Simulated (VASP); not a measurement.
## SmO: single point with PBEsol+U

Crystal: SmO.

```
Sm O
1.0
     0.00000    2.51600    2.51600
     2.51600    0.00000    2.51600
     2.51600    2.51600    0.00000
Sm O
1 1
Direct
  0.50000 0.50000 0.50000
  0.00000 0.00000 0.00000
```

* Program: VASP 6.6.1
* Task: single point
* Functional: PBEsol
* Potentials or basis: VASP PAW PBE potentials, release 64 (Sm, O)
* Cutoff: 600 eV
* k mesh: 7 × 7 × 7
* Occupations: gaussian, width 0.05 eV
* Spin: collinear spin, ferromagnetic start
* Starting moments: [6.0, 0.0] μB
* Hubbard terms: Sm f U = 2.0 eV
* Dipole correction: no
* Further INCAR settings: ALGO = Normal; EDIFF = 1e-06; NBANDS = 22

The pressure is -4.0 GPa and the net moment is 5.90 μB per cell. The site moments are Sm +5.54; O -0.11 μB and the valence electrons inside the program's atomic spheres are Sm 13.69; O 4.95.

Levels at points of the mesh, in eV from the Fermi level:
Spin up:
```csv
k point,band 12,band 13,band 14,band 15,band 16,band 17
"(0.00, 0.00, 0.00)",-0.83,0.01,0.41,0.41,0.41,1.45
```
Spin down:
```tsv
k point	band 5	band 6	band 7	band 8	band 9	band 10	band 11	band 12
(0.00, 0.00, 0.00)	-17.10	-4.00	-4.00	-4.00	1.07	2.53	2.53	2.53
```

Eigenvalues of the final occupation matrices:
```tsv
site	spin	trace	eigenvalues
site 1 f	1	5.52	0.56 0.56 0.56 0.94 0.97 0.97 0.97
site 1 f	2	0.03	0.00 0.00 0.00 0.00 0.01 0.01 0.01
```

Run time: 69 s on 1 thread of Intel(R) Xeon(R) Processor (Emerald Rapids), on a shared host, peak memory 0.2 GiB.

Caveat: the magnetic or orbital state may not be the lowest; the cell stands under tension; the PAW data sets were made with another functional, which shifts forces and pressure a little; spin-orbit coupling is left out, which moves the levels of the heavy elements. The state reached can hang on the start; a lower one may exist.
